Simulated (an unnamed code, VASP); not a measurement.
# CsRbF2 in two plane-wave programs, part 3 of 3

Wanted: the spread between two codes on one cell, functional and k mesh. Of the first pair: The structure shown is frame 34 of the unnamed code's trajectory.

VASP 6.6.1 and the unnamed code.

So far. Step 6 (VASP: single point, RPBE, pair 2): The run ends at a pressure of 0.71 GPa, with forces up to 0.87 eV/Å.

### 9. VASP: single point, RPBE, pair 3

Level of this step: RPBE; plane waves and PAW (Rb_sv, Cs_sv, F) (VASP).

The same cell, functional and mesh now go to VASP, with its own data sets.

Input file INCAR:

```
SYSTEM = CsRbF2
PREC = Accurate
ENCUT = 520
EDIFF = 1E-06
NELM = 120
ISMEAR = 0
SIGMA = 0.01
LREAL = Auto
ALGO = Normal
GGA = RP
NBANDS = 344
LORBIT = 11
LWAVE = .FALSE.
LCHARG = .FALSE.
ISIF = 2
LASPH = .TRUE.
GGA_COMPAT = .FALSE.
EFERMI = MIDGAP
NCORE = 2
```

Input file POSCAR:

```
CsRbF2
1.0
   13.4964000000      0.0000000000      0.0000000000
    0.0000000000     13.4964000000      0.0000000000
    0.0000000000      0.0000000000     13.4964000000
Rb Cs F
18 18 36
Direct
    0.6372588246      0.7539566107      0.2406419490
    0.5326976083      0.2724578406      0.9816469577
    0.2430574079      0.0997451172      0.0492946267
    0.0812068403      0.0474422809      0.3074968140
    0.7175246732      0.0707447912      0.2317432797
    0.3567025281      0.8655419223      0.3122832755
    0.5659805578      0.4026703417      0.4785572449
    0.4157330844      0.5611866868      0.2922927596
    0.2034616639      0.4999036780      0.9293441214
    0.8570878160      0.7822456359      0.6900580896
    0.2409457337      0.7282756883      0.1172608992
    0.1778770635      0.9984958952      0.6025903204
    0.0874010847      0.7692643964      0.8900595714
    0.3402981536      0.8977727394      0.7796968080
    0.9330488130      0.2717169023      0.0645283187
    0.2162650781      0.2759402507      0.4938650307
    0.1983788269      0.2387080999      0.8057630183
    0.9638792567      0.0554962805      0.7589208974
    0.2210737678      0.6355917133      0.5071055985
    0.6852938561      0.4701550043      0.1641548857
    0.7792596544      0.3328072671      0.7602027207
    0.8501081770      0.7870395068      0.0845781097
    0.4776681189      0.9116653330      0.0185901426
    0.8087934560      0.5619128064      0.4709255802
    0.3068670164      0.3302806674      0.1967784002
    0.4233277022      0.4230313269      0.6884057971
    0.0239471266      0.4627752586      0.6772250378
    0.0021413118      0.5789321597      0.2698349189
    0.5679218162      0.1538706618      0.6877611808
    0.4652722207      0.6002711834      0.9947097004
    0.4474897010      0.1370439525      0.3694096203
    0.8074819952      0.9022035506      0.4337304763
    0.8350893572      0.2079072938      0.5027340624
    0.8712693755      0.5389511277      0.9507498296
    0.7496665778      0.0188346522      0.9192377227
    0.5182641297      0.7699756972      0.5380842299
    0.3381938887      0.2003200854      0.6346210841
    0.2040692333      0.0187679678      0.8403203817
    0.2480216947      0.6610207166      0.3024065677
    0.9917385377      0.9342713613      0.6234921905
    0.4479639015      0.7322989834      0.1658294064
    0.5771020420      0.3594514093      0.8029548620
    0.6718458256      0.6652959308      0.0525621647
    0.9498088379      0.6268930974      0.7745917430
    0.3166770398      0.7683308141      0.9282253045
    0.7132494591      0.7611288936      0.5689220829
    0.1190317418      0.1806185353      0.1680448119
    0.8388607332      0.7566462168      0.2885806585
    0.2356332059      0.5022969088      0.7443688687
    0.4269953469      0.0887644113      0.1327168726
    0.5382101894      0.9967620995      0.8218265612
    0.0349574701      0.5297560831      0.4620787766
    0.4421697638      0.5750496429      0.5135888089
    0.8973355858      0.0933582289      0.3030363653
    0.2331732907      0.0845114253      0.4159627753
    0.5469162147      0.9478675795      0.3549168667
    0.3090009188      0.3188183516      0.9599522836
    0.0721970303      0.6308200705      0.0336089624
    0.2909961175      0.8340890904      0.5992042322
    0.9155997155      0.8776859014      0.8486855754
    0.7216887466      0.9300035565      0.1128967725
    0.3654752378      0.3726771584      0.3930455529
    0.0718636081      0.2061734981      0.6325094099
    0.7404715331      0.2430425891      0.9923461071
    0.4903900299      0.4330784505      0.1190836075
    0.9920645505      0.3758928307      0.8935938472
    0.6488989657      0.1900136333      0.4109688510
    0.7628108236      0.1039462375      0.6807741324
    0.9009069085      0.4565439673      0.1583088824
    0.6270116476      0.5757535343      0.3505008743
    0.7390267034      0.3889629827      0.5728342373
    0.2034394357      0.9211048872      0.1671853235
```

Input file KPOINTS:

```
Automatic mesh
0
Gamma
1 1 1
0 0 0
```

Potentials, in the order of the species: Rb_sv, Cs_sv and F (PBE family, release 64).

Command:

```sh
> mpirun -np 8 vasp_gam
```

Output:

```text
[... set-up lines as in an earlier step ...]
 entering main loop
       N       E                     dE             d eps       ncg     rms          rms(c)
DAV:   1     0.623979767976E+04    0.62398E+04   -0.30231E+05   720   0.154E+03
DAV:   2     0.388074410318E+03   -0.58517E+04   -0.56952E+04   888   0.354E+02
DAV:   3    -0.305663825773E+03   -0.69374E+03   -0.69118E+03   784   0.128E+02
DAV:   4    -0.331478609159E+03   -0.25815E+02   -0.25760E+02   872   0.235E+01
[...]
DAV:  21    -0.264636593930E+03    0.60889E-05   -0.82970E-06   720   0.686E-03    0.381E-03
DAV:  22    -0.264636591873E+03    0.20573E-05   -0.31055E-06   592   0.469E-03    0.253E-03
DAV:  23    -0.264636592066E+03   -0.19276E-06   -0.13825E-06   480   0.296E-03
   1 F= -.26463659E+03 E0= -.26463659E+03  d E =0.000000E+00
```

Parts of OUTCAR (step 9):

```text
 POSITION                                       TOTAL-FORCE (eV/Angst)
 -----------------------------------------------------------------------------------
      8.60070     10.17570      3.24780        -0.169058      0.173701      0.087208
      7.18950      3.67720     13.24870        -0.239500     -0.099868      0.110077
      3.28040      1.34620      0.66530         0.004689     -0.541877     -0.141055
      1.09600      0.64030      4.15010         0.197760     -0.300904     -0.435913
      9.68400      0.95480      3.12770        -0.413040      0.725498      0.435189
      4.81420     11.68170      4.21470        -0.284778      0.320984     -0.112394
      7.63870      5.43460      6.45880        -0.088073      0.070975     -0.655865
      5.61090      7.57400      3.94490         0.377136     -0.091949      0.442643
      2.74600      6.74690     12.54280        -0.376487     -0.212533      0.256637
     11.56760     10.55750      9.31330         0.431230      0.155564      0.258599
      3.25190      9.82910      1.58260        -0.327018      0.383122     -0.020457
      2.40070     13.47610      8.13280         0.100444      0.387351     -0.261748
      1.17960     10.38230     12.01260        -0.001836      0.265961     -0.390854
      4.59280     12.11670     10.52310         0.349801      0.024161     -0.068919
[...]
-----------------------------------------------------------------------------------
    total drift:                               -0.022317     -0.021749      0.005825

  FREE ENERGIE OF THE ION-ELECTRON SYSTEM (eV)
  ---------------------------------------------------
  free  energy   TOTEN  =      -264.6365920656 eV

  energy  without entropy=     -264.6365920656  energy(sigma->0) =     -264.63659207
```

The run ends at a pressure of 0.61 GPa, with forces up to 0.94 eV/Å.

### 10. Differences

Forces on 9 of the 72 atoms, those with the largest forces and the largest differences (eV/Å; atoms numbered as in POSCAR):

| atom | unnamed code x, y, z | VASP x, y, z |
| --- | --- | --- |
| Rb5 | -0.400, 0.706, 0.428 | -0.413, 0.725, 0.435 |
| Rb7 | -0.086, 0.074, -0.649 | -0.088, 0.071, -0.656 |
| Cs21 | 0.006, -0.201, 0.575 | 0.029, -0.210, 0.599 |
| Cs22 | 0.535, -0.090, -0.205 | 0.568, -0.109, -0.230 |
| Cs28 | 0.541, 0.476, -0.255 | 0.560, 0.510, -0.258 |
| Cs29 | -0.549, -0.319, -0.178 | -0.574, -0.301, -0.188 |
| F40 | -0.217, -0.430, -0.561 | -0.221, -0.448, -0.581 |
| F47 | -0.115, 0.650, -0.150 | -0.123, 0.662, -0.146 |
| F60 | -0.165, 0.229, 0.698 | -0.162, 0.231, 0.709 |

The forces differ by 11 meV/Å r.m.s., which is 4.0 % of the r.m.s. force of 0.264 eV/Å (both taken over all components).

### 11. What came out

```json
{
  "r.m.s. force difference (single point, RPBE, pair 1)": "3.9 % of the r.m.s. force",
  "r.m.s. force difference (single point, RPBE, pair 2)": "3.8 % of the r.m.s. force",
  "r.m.s. force difference (single point, RPBE, pair 3)": "4.0 % of the r.m.s. force"
}
```

**Reading.** The r.m.s. force difference is 4.0 % of the r.m.s. force (single point, RPBE, pair 3), beyond the 3 % picked in this series as the mark of a large difference. How closely two codes agree says nothing of how well the functional describes the real material.

[Lines on the potential files, build, host, timing and source positions are cut from VASP's logs without a mark.]

[Logs are printed without paths, hosts, clocks, repeated set-up lines and the standing remarks that a program may print on its own settings, such as how far it seeks lower states.]

[Hosts, paths, dates, database ids (printed as entryN), source tags and the programs' standing remarks are cut or masked in the printed files.]

[VASP runs that did not converge can be left out without a line of their own.]
